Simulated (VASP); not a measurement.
# Band-edge properties of PtF2 (Fm-3m), part 3 of 3

Wanted: where the band edges of PtF2 lie, how heavy the carriers are and how strain moves the gap. The cell is generated by rule, not measured, and may not be a known phase.

VASP 6.6.1, plane waves and PAW; the level of theory is named at each step.

Still holding for the runs below: The k-mesh is coarse for a metal.

So far. Step 3 (Bands on a dense mesh): At 44.9 GPa the cell is away from the equilibrium volume of this level: left free, it would expand. Step 5 (Orbitals for bands with HSE06): The run ends at a pressure of 55.36 GPa.

The structure was built from a prototype and need not be the compound's stable phase.

## 6. Bands with HSE06

This step: HSE06; plane waves and PAW (Pt, F); invented cell (VASP 6.6.1).

A quarter of screened exact exchange corrects much of the semilocal gap error; its cost forces a coarser mesh.

The input, INCAR:

```
SYSTEM = PtF2
PREC = Accurate
ENCUT = 520
EDIFF = 1E-06
NELM = 100
ISMEAR = 0
SIGMA = 0.02
LREAL = .FALSE.
ALGO = Normal
LHFCALC = .TRUE.
AEXX = 0.25
GGA = PE
HFSCREEN = 0.2
LASPH = .TRUE.
NBANDS = 18
PRECFOCK = Fast
LORBIT = 11
LWAVE = .FALSE.
LCHARG = .FALSE.
KPAR = 4
ISIF = 2
```

The input, POSCAR:

```
PtF2
1.0
    0.0000000000      2.4978500000      2.4978500000
    2.4978500000      0.0000000000      2.4978500000
    2.4978500000      2.4978500000      0.0000000000
Pt F
1 2
Direct
    0.0000000000      0.0000000000      0.0000000000
    0.2500000000      0.2500000000      0.2500000000
    0.7500000000      0.7500000000      0.7500000000
```

The input, KPOINTS:

```
Automatic mesh
0
Gamma
6 6 6
0 0 0
```

The input, KPOINTS_OPT:

```
Line mode
8
Line-mode
Reciprocal
  0.00000000   0.00000000   0.00000000 GAMMA
  0.50000000   0.00000000   0.50000000 X

  0.50000000   0.00000000   0.50000000 X
  0.50000000   0.25000000   0.75000000 W

  0.50000000   0.25000000   0.75000000 W
  0.37500000   0.37500000   0.75000000 K

  0.37500000   0.37500000   0.75000000 K
  0.00000000   0.00000000   0.00000000 GAMMA

  0.00000000   0.00000000   0.00000000 GAMMA
  0.50000000   0.50000000   0.50000000 L

  0.50000000   0.50000000   0.50000000 L
  0.62500000   0.25000000   0.62500000 U

  0.62500000   0.25000000   0.62500000 U
  0.50000000   0.25000000   0.75000000 W

  0.50000000   0.25000000   0.75000000 W
  0.50000000   0.50000000   0.50000000 L

  0.50000000   0.50000000   0.50000000 L
  0.37500000   0.37500000   0.75000000 K

  0.62500000   0.25000000   0.62500000 U
  0.50000000   0.00000000   0.50000000 X
```

The projector-augmented-wave data sets are Pt and F (PBE family, release 64).

The WAVECAR or CHGCAR of an earlier step is read.

Launch:

```
$ mpirun -np 4 vasp_std
```

The log of the run:

```text
[banner, memory and clock lines left out]
running    4 mpi-ranks, on    1 nodes
 distrk:  each k-point on    1 cores,    4 groups
 distr:  one band on    1 cores,    1 groups

 POSCAR found type information on POSCAR PtF
 POSCAR found :  2 types and       3 ions
 LDA part: xc-table for (Slater+PW92), standard interpolation
 found WAVECAR, reading the header
 POSCAR, INCAR and KPOINTS ok, starting setup
 FFT: planning ... GRIDC
 FFT: planning ... GRID_SOFT
 FFT: planning ... GRID
 reading WAVECAR
 the WAVECAR file was read successfully
 initial charge from wavefunction
 entering main loop
       N       E                     dE             d eps       ncg     rms          rms(c)
DAV:   1    -0.128309552722E+02   -0.12831E+02   -0.48717E-01   576   0.618E+00    0.867E-01
DAV:   2    -0.128384561519E+02   -0.75009E-02   -0.22978E-02   602   0.130E+00    0.658E-01
DAV:   3    -0.128374704022E+02    0.98575E-03   -0.23620E-03   598   0.472E-01    0.416E-01
DAV:   4    -0.128372329624E+02    0.23744E-03   -0.28551E-04   604   0.161E-01    0.229E-01
DAV:   5    -0.128371576679E+02    0.75294E-04   -0.82940E-05   596   0.104E-01    0.125E-01
DAV:   6    -0.128371379257E+02    0.19742E-04   -0.13020E-05   592   0.404E-02    0.730E-02
DAV:   7    -0.128371343988E+02    0.35269E-05   -0.44730E-06   592   0.236E-02    0.440E-02
DAV:   8    -0.128371343534E+02    0.45491E-07   -0.18836E-06   514   0.150E-02
   1 F= -.12837134E+02 E0= -.12836810E+02  d E =-.649068E-03
 Start KPOINTS_OPT (optional k-point list driver)
k-point batch [1-16\80]
       N       E                     dE             ncg
DAV:   1     0.199329360120E+04   -0.10958E+05      600
DAV:   2    -0.892949542098E+03   -0.28862E+04      616
DAV:   3    -0.102960644726E+04   -0.13666E+03      614
DAV:   4    -0.103146858928E+04   -0.18621E+01      612
DAV:   5    -0.103147821682E+04   -0.96275E-02      618
DAV:   6    -0.103147828727E+04   -0.70450E-04      608
DAV:   7    -0.103147828795E+04   -0.67938E-06      494
[...]
k-point batch [65-80\80]
       N       E                     dE             ncg
DAV:   1     0.206090354786E+04   -0.13206E+05      576
DAV:   2    -0.921408132655E+03   -0.29823E+04      662
DAV:   3    -0.106110936697E+04   -0.13970E+03      646
DAV:   4    -0.106293739892E+04   -0.18280E+01      632
DAV:   5    -0.106294763066E+04   -0.10232E-01      628
DAV:   6    -0.106294769777E+04   -0.67110E-04      644
DAV:   7    -0.106294769841E+04   -0.64167E-06      508
```

Wall time 31 min (4 MPI ranks of Intel Xeon Platinum 8488C (Sapphire Rapids), shared host); peak memory 1.2 GiB; 2.1 h of CPU time.

From OUTCAR (step 6):

```text
   k-points           NKPTS =     16   k-points in BZ     NKDIM =    216   number of bands    NBANDS=     18

   NELECT =      24.0000    total number of electrons

  exchange ACFDT corr.  =         0.00000000  see jH, gK, PRB 81, 115126

 E-fermi :   7.1481

 k-point     1 :       0.0000    0.0000    0.0000
  band No.  band energies     occupation
    ...
      6       0.1071      2.00000
      7       0.1071      2.00000
      8       0.1071      2.00000
      9       3.6109      2.00000
     10       3.6109      2.00000
     11       8.3999      0.00000
     12       8.4964      0.00000
     13       8.4964      0.00000
     14       8.4964      0.00000
     15      19.6988      0.00000
    ...

  Total        9.4215638      9.4215638      9.4215638      0.0000000     -0.0000000      0.0000000
  in kB      484.2889028    484.2889028    484.2889028      0.0000000     -0.0000000      0.0000000
  external PRESSURE =     484.2889028 kB  Pullay stress =       0.0000000 kB

 POSITION                                       TOTAL-FORCE (eV/Angst)
 -----------------------------------------------------------------------------------
      0.00000      0.00000      0.00000        -0.000000     -0.000000     -0.000000
      1.24893      1.24893      1.24893        -0.000000     -0.000000     -0.000000
      3.74678      3.74678      3.74678         0.000000      0.000000      0.000000
 -----------------------------------------------------------------------------------
    total drift:                                0.000001      0.000001      0.000001

  FREE ENERGIE OF THE ION-ELECTRON SYSTEM (eV)
  ---------------------------------------------------
  free  energy   TOTEN  =       -12.8371343534 eV

  energy  without entropy=      -12.8364852852  energy(sigma->0) =      -12.83680982

[... 7 parts as in an earlier step ...]

[... 9 further parts left out ...]
```

This step gave:

- SCF cycles: 8
- free energy (TOTEN): -12.84 eV
- energy at zero smearing: -12.84 eV
- Fermi energy: 7.148 eV
- pressure: 48.43 GPa

The electronic bands at the labelled points (eV, zero at the Fermi level; # counts the bands kept):

| point | #6 | #7 | #8 | #9 | #10 |
| --- | --- | --- | --- | --- | --- |
| Γ | -3.54 | 1.25 | 1.35 | 1.35 | 1.35 |
| 0.57 of the way | -3.09 | -0.27 | 0.09 | 0.09 | 4.64 |
| X | -2.91 | -2.10 | -0.50 | -0.50 | 8.19 |
| 0.43 of the way | -2.88 | -1.98 | -0.77 | -0.46 | 8.18 |
| W | -2.77 | -1.49 | -1.49 | -0.41 | 8.17 |
| 0.43 of the way | -2.82 | -1.66 | -1.24 | -0.35 | 8.11 |
| K | -2.85 | -1.70 | -1.11 | -0.24 | 8.03 |
| 0.43 of the way | -2.86 | -0.64 | -0.37 | 0.64 | 5.16 |
| Γ | -3.54 | 1.25 | 1.35 | 1.35 | 1.35 |
| 0.57 of the way | -3.15 | -0.70 | 0.79 | 0.79 | 4.13 |
| L | -3.19 | -1.96 | 0.55 | 0.55 | 6.85 |
| 0.57 of the way | -2.96 | -1.79 | -0.43 | 0.15 | 7.38 |
| U | -2.85 | -1.70 | -1.11 | -0.24 | 8.03 |
| 0.43 of the way | -2.83 | -1.68 | -1.18 | -0.31 | 8.08 |
| W | -2.77 | -1.49 | -1.49 | -0.41 | 8.17 |
| 0.43 of the way | -2.97 | -1.73 | -0.65 | 0.01 | 7.54 |
| L | -3.19 | -1.96 | 0.55 | 0.55 | 6.85 |
| 0.43 of the way | -3.04 | -1.87 | -0.05 | 0.30 | 7.16 |
| K | -2.85 | -1.70 | -1.11 | -0.24 | 8.03 |
| jump to U | -2.85 | -1.70 | -1.11 | -0.24 | 8.03 |
| 0.43 of the way | -2.88 | -1.98 | -0.77 | -0.41 | 8.17 |
| X | -2.91 | -2.10 | -0.50 | -0.50 | 8.19 |

Of the projections kept (Pt, F), the largest for each band there; the rest of the weight can lie on other orbitals:

| point | #6 | #7 | #8 | #9 | #10 |
| --- | --- | --- | --- | --- | --- |
| Γ | Pt 1.00 | Pt 0.76 | Pt 0.73 | Pt 0.73 | Pt 0.73 |
| X | Pt 1.00 | Pt 0.95 | Pt 0.79 | Pt 0.79 | Pt 0.72 |
| W | Pt 0.87 | Pt 0.90 | Pt 0.90 | Pt 0.78 | Pt 0.73 |
| K | Pt 0.96 | Pt 0.91 | Pt 0.84 | Pt 0.77 | Pt 0.73 |
| Γ | Pt 1.00 | Pt 0.76 | Pt 0.73 | Pt 0.73 | Pt 0.73 |
| L | Pt 0.99 | Pt 0.96 | Pt 0.73 | Pt 0.73 | Pt 0.69 |

The electronic bands as a text plot (rows in eV, shown from -8.0 to 1.3 only):

```
    1.2 |**                    *******
    0.8 |  *                ****    * ***
    0.4 |   *              *  *          ****        ******
    0.0 |    **           *   *      *      ***     * *   ****
   -0.4 |    *************  **                 ***** *     *  ***
   -0.8 |          **      ***        *      *              *  *
   -1.2 |      *     * *****           *      **** **        **
   -1.6 |            *****                   ********       **
   -2.0 |       *****                   *****        *******  ***
   -2.4 |
   -2.7 |        *************               ********       *****
   -3.1 |  *********************     ****************************
   -3.5 |***                   ******
   -3.9 |
   -4.3 |
   -4.7 |
   -5.1 |
   -5.5 |
   -5.9 |
   -6.2 |
   -6.6 |        *********                     *****          ***
   -7.0 |****   *         * ********          *     *        *
   -7.4 | *  ***           *   ***  **       *             **
   -7.8 |      ************    *      **   ************   *******
         Γ       X    W  K        Γ      L     U  W     L   K|U X
```

Of the bands kept, 3 cross the Fermi level on this path.

## 7. Summary of results

| Quantity | Value |
| --- | --- |
| gap, PBEsol | none |
| gap with spin-orbit coupling | none |
| gap, HSE06 without spin-orbit coupling | none |

**Reading.** At this level the bands overlap or touch. Masses were not obtained, since there is no gap at this level. The strain response was not obtained, since there is no gap at this level.

[Lines on the potential files, build, host, timing and source positions are cut from VASP's logs without a mark.]

[Logs are printed without paths, hosts, clocks, repeated set-up lines and the standing remarks that a program may print on its own settings, such as how far it seeks lower states.]

[Hosts, paths, dates, database ids (printed as entryN), source tags and the programs' standing remarks are cut or masked in the printed files.]

[In band tables of VASP the shares of atoms and orbitals are scaled to a sum of 1 inside the atoms' spheres.]
